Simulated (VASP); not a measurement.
VASP runs on CaSe (space group Fm-3m) share one base input (PBE GGA, plane waves, VASP's PBE PAW potentials (set 64)) and change the settings named in each case.

**INCAR**
```
# general
SYSTEM  = CaSe
PREC    = Accurate
ENCUT   = 300   # plane-wave cut-off (eV)
LREAL   = .FALSE.   # projection in real space or not
LASPH   = .TRUE.   # aspherical one-centre terms

# electronic loop
EDIFF   = 1E-6
NELM    = 100   # most electronic steps
ALGO    = Normal   # blocked Davidson
LMAXMIX = 4   # l cut-off of mixed one-centre charges

# smearing
ISMEAR  = 0   # Gaussian
SIGMA   = 0.01   # width (eV)

# functional
GGA     = PE   # PBE

# ions
ISIF    = 2

# output
LWAVE   = .FALSE.
LCHARG  = .FALSE.
```

File POSCAR:
```
CaSe
1
    0.0000000000     3.0335060000     3.0335060000
    3.0335060000     0.0000000000     3.0335060000
    3.0335060000     3.0335060000     0.0000000000
Ca Se
1 1
Direct
  0.0000000000   0.0000000000   0.0000000000
  0.5000000000   0.5000000000   0.5000000000
```

File KPOINTS:
```
Automatic mesh
0
Gamma
9 9 9
0 0 0
```

POTCAR, in this order: Ca_sv Se (PBE.64 set). Program: vasp_std.

| change | E(σ→0) (eV/atom) | pressure (GPa) | −TS (eV) |
|---|---|---|---|
| base run | -4.7371 | -2.30 | 0.0000 |
| EDIFF = 1E-09, ENCUT = 420, KPOINTS 13×13×13 Γ-centred mesh | -4.7331 | (withheld) | 0.0000 |
| ENCUT = 210, KPOINTS 8×8×8 Γ-centred mesh | -4.7820 | -3.73 | 0.0000 |
| ENCUT = 180, GGA removed, ISMEAR = -1, SIGMA = 0.272, KPOINTS 1×1×1 Γ-centred mesh, POTCAR Ca_sv Se (LDA.64 set) | -0.6903 | 21.79 | -0.5717 |
| EDIFF = 1E-03, ENCUT = 150, GGA removed, KPOINTS 8×8×8 Γ-centred mesh, POTCAR Ca_sv Se (LDA.64 set) | -5.6407 | -30.43 | 0.0000 |
| AEXX = 0.2, AGGAC = 0.81, AGGAX = 0.72, ALDAC = 0.19, GGA = B3, HFRCUT = -1, ISYM = 3, LHFCALC = .TRUE., PRECFOCK = Fast, KPOINTS 3×3×3 Γ-centred mesh | -5.0347 | -1.04 | 0.0000 |
| AEXX = 0.25, HFSCREEN = 0.2, ISYM = 3, LHFCALC = .TRUE., PRECFOCK = Fast, KPOINTS 2×2×2 Γ-centred mesh | -5.0894 | -0.75 | 0.0000 |

Q: Some entries are withheld; supply them.

A: 
- EDIFF = 1E-09, ENCUT = 420, KPOINTS 13×13×13 Γ-centred mesh, pressure (GPa): -2.21

Energies of different potentials or functionals have different zeros.  At 300 eV the pressure can carry a Pulay error, and at 150 to 210 eV a larger one. The 1×1×1, 2×2×2 and 3×3×3 meshes are too coarse for converged energies and pressures, so those rows don't show the effect of the functional alone.

Left out are runs that ran out of time, are held back, or changed the cell or the kind of run, fixed moments of cells without a moment, rows past the twelfth, gaps on odd meshes, pressures of charged cells and columns that move by less than the noise.

The structure comes from a computed database's CaSe entry; how it stands against other phases isn't given here. The cell was not relaxed at this level, its lattice was scaled by up to 2.5 %.
